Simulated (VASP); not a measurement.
OSZICAR of a VASP run on Au:

**OSZICAR**
```
...
DAV:  14    -0.107273330382E+03   -0.63178E-03   -0.19056E-04  1922   0.213E-02    0.190E-02
DAV:  15    -0.107273600515E+03   -0.27013E-03   -0.35603E-05  1343   0.111E-02    0.667E-03
DAV:  16    -0.107273984485E+03   -0.38397E-03   -0.93902E-05  1472   0.999E-03    0.154E-02
DAV:  17    -0.107274029091E+03   -0.44607E-04   -0.91753E-06  1252   0.427E-03    0.701E-03
DAV:  18    -0.107274064113E+03   -0.35022E-04   -0.13016E-05  1274   0.471E-03    0.300E-03
DAV:  19    -0.107274073457E+03   -0.93440E-05   -0.99119E-07  1161   0.308E-03
   1 F= -.12684103E+03 E0= -.12683085E+03  d E =-.126841E+03
       N       E                     dE             d eps       ncg     rms          rms(c)
DAV:   1    -0.107654934637E+03   -0.38087E+00   -0.17426E+02  1896   0.223E+01    0.186E+00
DAV:   2    -0.107826449915E+03   -0.17152E+00   -0.17836E+00  1991   0.335E+00    0.142E+00
DAV:   3    -0.107810995847E+03    0.15454E-01   -0.85507E-02  1938   0.990E-01    0.953E-01
DAV:   4    -0.107805084420E+03    0.59114E-02   -0.42689E-02  1945   0.488E-01    0.417E-01
DAV:   5    -0.107805387328E+03   -0.30291E-03   -0.51817E-03  1954   0.148E-01    0.170E-01
DAV:   6    -0.107804182510E+03    0.12048E-02   -0.36095E-03  1919   0.141E-01    0.703E-02
DAV:   7    -0.107804107703E+03    0.74807E-04   -0.51492E-04  1975   0.621E-02    0.170E-02
DAV:   8    -0.107804117211E+03   -0.95078E-05   -0.30289E-05  1426   0.167E-02
   2 F= -.12726589E+03 E0= -.12725630E+03  d E =-.424867E+00
       N       E                     dE             d eps       ncg     rms          rms(c)
DAV:   1    -0.107859464689E+03   -0.55357E-01   -0.38678E+02  1896   0.332E+01    0.220E+00
DAV:   2    -0.108234763114E+03   -0.37530E+00   -0.38786E+00  1999   0.492E+00    0.198E+00
DAV:   3    -0.108204795413E+03    0.29968E-01   -0.15462E-01  1943   0.122E+00    0.127E+00
DAV:   4    -0.108187407678E+03    0.17388E-01   -0.71580E-02  1940   0.588E-01    0.715E-01
DAV:   5    -0.108188499960E+03   -0.10923E-02   -0.24721E-02  1983   0.292E-01    0.266E-01
DAV:   6    -0.108185886613E+03    0.26133E-02   -0.86442E-03  1942   0.204E-01    0.957E-02
DAV:   7    -0.108185734443E+03    0.15217E-03   -0.97440E-04  2004   0.885E-02    0.426E-02
DAV:   8    -0.108185751908E+03   -0.17465E-04   -0.11321E-04  1948   0.325E-02    0.517E-03
DAV:   9    -0.108185773278E+03   -0.21369E-04   -0.87703E-06  1129   0.814E-03    0.491E-03
DAV:  10    -0.108185793989E+03   -0.20711E-04   -0.15023E-06  1087   0.280E-03    0.168E-03
DAV:  11    -0.108185808406E+03   -0.14417E-04   -0.49356E-07  1118   0.155E-03    0.726E-04
DAV:  12    -0.108185837085E+03   -0.28679E-04   -0.11017E-06  1125   0.152E-03    0.181E-03
DAV:  13    -0.108185838586E+03   -0.15018E-05   -0.14760E-07  1113   0.688E-04
   3 F= -.12749030E+03 E0= -.12748184E+03  d E =-.649278E+00
       N       E                     dE             d eps       ncg     rms          rms(c)
DAV:   1    -0.108509635716E+03   -0.32380E+00   -0.17179E+02  1896   0.224E+01    0.190E+00
DAV:   2    -0.108670286260E+03   -0.16065E+00   -0.16210E+00  1983   0.315E+00    0.106E+00
DAV:   3    -0.108658131115E+03    0.12155E-01   -0.76470E-02  1949   0.898E-01    0.104E+00
DAV:   4    -0.108652407241E+03    0.57239E-02   -0.23475E-02  2038   0.567E-01    0.252E-01
DAV:   5    -0.108652174727E+03    0.23251E-03   -0.25652E-03  2007   0.120E-01    0.102E-01
DAV:   6    -0.108651877690E+03    0.29704E-03   -0.44674E-04  1977   0.946E-02    0.769E-02
DAV:   7    -0.108651756138E+03    0.12155E-03   -0.50575E-04  1940   0.545E-02    0.951E-03
DAV:   8    -0.108651760090E+03   -0.39521E-05   -0.28463E-05  1396   0.118E-02
   4 F= -.12782174E+03 E0= -.12780933E+03  d E =-.331431E+00
       N       E                     dE             d eps       ncg     rms          rms(c)
DAV:   1    -0.108462183973E+03    0.18957E+00   -0.15763E+03  1896   0.686E+01    0.453E+00
DAV:   2    -0.109811071338E+03   -0.13489E+01   -0.13729E+01  1986   0.911E+00    0.335E+00
DAV:   3    -0.109718434683E+03    0.92637E-01   -0.44460E-01  2015   0.157E+00    0.249E+00
DAV:   4    -0.109677222245E+03    0.41212E-01   -0.31597E-01  2009   0.139E+00    0.721E-01
DAV:   5    -0.109669426918E+03    0.77953E-02   -0.19835E-02  1972   0.589E-01    0.286E-01
DAV:   6    -0.109668421658E+03    0.10053E-02   -0.46679E-03  2013   0.121E-01    0.156E-01
DAV:   7    -0.109668125065E+03    0.29659E-03   -0.22983E-03  1986   0.931E-02    0.377E-02
DAV:   8    -0.109668180064E+03   -0.54999E-04   -0.80970E-05  1951   0.408E-02    0.150E-02
DAV:   9    -0.109668259673E+03   -0.79609E-04   -0.14180E-05  1234   0.990E-03    0.588E-03
DAV:  10    -0.109668321564E+03   -0.61891E-04   -0.72697E-06  1202   0.346E-03    0.242E-03
DAV:  11    -0.109668375982E+03   -0.54418E-04   -0.93000E-06  1245   0.358E-03    0.249E-03
DAV:  12    -0.109668400382E+03   -0.24400E-04   -0.39918E-06  1175   0.212E-03    0.998E-04
DAV:  13    -0.109668409466E+03   -0.90840E-05   -0.15194E-06  1194   0.129E-03
   5 F= -.12844798E+03 E0= -.12844036E+03  d E =-.957676E+00
       N       E                     dE             d eps       ncg     rms          rms(c)
DAV:   1    -0.106102330987E+03    0.35661E+01   -0.66691E+03  1896   0.146E+02    0.708E+00
DAV:   2    -0.110906935371E+03   -0.48046E+01   -0.49238E+01  1965   0.178E+01    0.775E+00
DAV:   3    -0.110768152530E+03    0.13878E+00   -0.10011E+00  2131   0.225E+00    0.573E+00
DAV:   4    -0.110482854310E+03    0.28530E+00   -0.67272E-01  1954   0.174E+00    0.269E+00
DAV:   5    -0.110473937016E+03    0.89173E-02   -0.69401E-02  2060   0.516E-01    0.145E+00
DAV:   6    -0.110476953710E+03   -0.30167E-02   -0.43748E-03  2167   0.182E-01    0.775E-01
DAV:   7    -0.110475743198E+03    0.12105E-02   -0.43495E-03  1970   0.254E-01    0.301E-01
DAV:   8    -0.110475789705E+03   -0.46507E-04   -0.70796E-04  1999   0.587E-02    0.945E-02
DAV:   9    -0.110475806962E+03   -0.17257E-04   -0.41442E-05  1706   0.143E-02    0.331E-02
DAV:  10    -0.110475809697E+03   -0.27353E-05   -0.62455E-06  1114   0.109E-02
   6 F= -.12852994E+03 E0= -.12852364E+03  d E =-.103964E+01
       N       E                     dE             d eps       ncg     rms          rms(c)
DAV:   1    -0.109478680346E+03    0.99713E+00   -0.98119E+02  1896   0.537E+01    0.318E+00
DAV:   2    -0.110392700401E+03   -0.91402E+00   -0.92666E+00  1944   0.745E+00    0.186E+00
DAV:   3    -0.110334282206E+03    0.58418E-01   -0.29984E-01  2054   0.122E+00    0.133E+00
DAV:   4    -0.110311669130E+03    0.22613E-01   -0.10980E-01  1986   0.817E-01    0.369E-01
DAV:   5    -0.110310460813E+03    0.12083E-02   -0.62361E-03  1999   0.342E-01    0.184E-01
DAV:   6    -0.110310506670E+03   -0.45857E-04   -0.89665E-04  2026   0.697E-02    0.850E-02
DAV:   7    -0.110310493320E+03    0.13350E-04   -0.37652E-04  2018   0.433E-02    0.214E-02
DAV:   8    -0.110310496056E+03   -0.27361E-05   -0.16030E-05  1212   0.192E-02
   7 F= -.12864286E+03 E0= -.12863238E+03  d E =-.115255E+01
       N       E                     dE             d eps       ncg     rms          rms(c)
DAV:   1    -0.110271764768E+03    0.38729E-01   -0.11409E+01  1901   0.574E+00    0.312E-01
DAV:   2    -0.110282414253E+03   -0.10649E-01   -0.10841E-01  1970   0.813E-01    0.231E-01
DAV:   3    -0.110281759858E+03    0.65439E-03   -0.32268E-03  2033   0.125E-01    0.165E-01
DAV:   4    -0.110281503286E+03    0.25657E-03   -0.14377E-03  1959   0.908E-02    0.388E-02
DAV:   5    -0.110281505229E+03   -0.19424E-05   -0.70268E-05  2033   0.433E-02
   8 F= -.12864471E+03 E0= -.12863348E+03  d E =-.115440E+01
       N       E                     dE             d eps       ncg     rms          rms(c)
DAV:   1    -0.110250918900E+03    0.30584E-01   -0.71646E+00  1896   0.455E+00    0.252E-01
DAV:   2    -0.110257707560E+03   -0.67887E-02   -0.68966E-02  1968   0.644E-01    0.180E-01
DAV:   3    -0.110257320379E+03    0.38718E-03   -0.20568E-03  2031   0.100E-01    0.128E-01
DAV:   4    -0.110257202772E+03    0.11761E-03   -0.81965E-04  1968   0.712E-02    0.317E-02
DAV:   5    -0.110257204268E+03   -0.14952E-05   -0.42879E-05  1745   0.343E-02
   9 F= -.12864496E+03 E0= -.12863333E+03  d E =-.115465E+01
       N       E                     dE             d eps       ncg     rms          rms(c)
DAV:   1    -0.110287368247E+03   -0.30165E-01   -0.23628E+01  1896   0.807E+00    0.420E-01
DAV:   2    -0.110310476035E+03   -0.23108E-01   -0.23435E-01  1960   0.116E+00    0.335E-01
DAV:   3    -0.110308984239E+03    0.14918E-02   -0.77340E-03  1922   0.188E-01    0.252E-01
DAV:   4    -0.110308109787E+03    0.87445E-03   -0.42065E-03  1941   0.133E-01    0.857E-02
DAV:   5    -0.110308151988E+03   -0.42201E-04   -0.32331E-04  2012   0.525E-02    0.434E-02
DAV:   6    -0.110308106545E+03    0.45443E-04   -0.80982E-05  1940   0.169E-02    0.223E-02
DAV:   7    -0.110308096220E+03    0.10325E-04   -0.81248E-05  1927   0.144E-02    0.181E-03
DAV:   8    -0.110308097256E+03   -0.10367E-05   -0.16878E-06  1042   0.355E-03
  10 F= -.12865769E+03 E0= -.12864680E+03  d E =-.127296E-01
       N       E                     dE             d eps       ncg     rms          rms(c)
DAV:   1    -0.110323269049E+03   -0.15173E-01   -0.53239E+00  1896   0.383E+00    0.198E-01
DAV:   2    -0.110328512446E+03   -0.52434E-02   -0.53149E-02  1960   0.552E-01    0.156E-01
DAV:   3    -0.110328175334E+03    0.33711E-03   -0.17637E-03  1922   0.899E-02    0.117E-01
DAV:   4    -0.110327985384E+03    0.18995E-03   -0.89478E-04  1928   0.615E-02    0.402E-02
DAV:   5    -0.110327993206E+03   -0.78226E-05   -0.71809E-05  1964   0.243E-02
  11 F= -.12865945E+03 E0= -.12864897E+03  d E =-.144986E-01
```

### Question
Which electronic solver shows in the log?

### Answer
It is blocked Davidson (ALGO = Normal, or the opening steps of other solvers). The INCAR had ALGO = Normal.

### Question
Can the final energy be trusted as converged?

### Answer
The run converged. It stopped with EDIFF = 1E-5, NELM = 100, NSW = 70 and EDIFFG = -0.03 after 11 ionic steps (PBE GGA with D3 dispersion (Becke-Johnson damping), plane waves, VASP's PBE PAW potentials (set 64)).

The cell is a thin slab with vacuum, built from Au (fcc) and compressed in plane to match MoS2 (Au–Au 2.79 Å within a layer, shorter than in bulk gold). The lattice vectors were held fixed, so the energy is that of a strained slab.
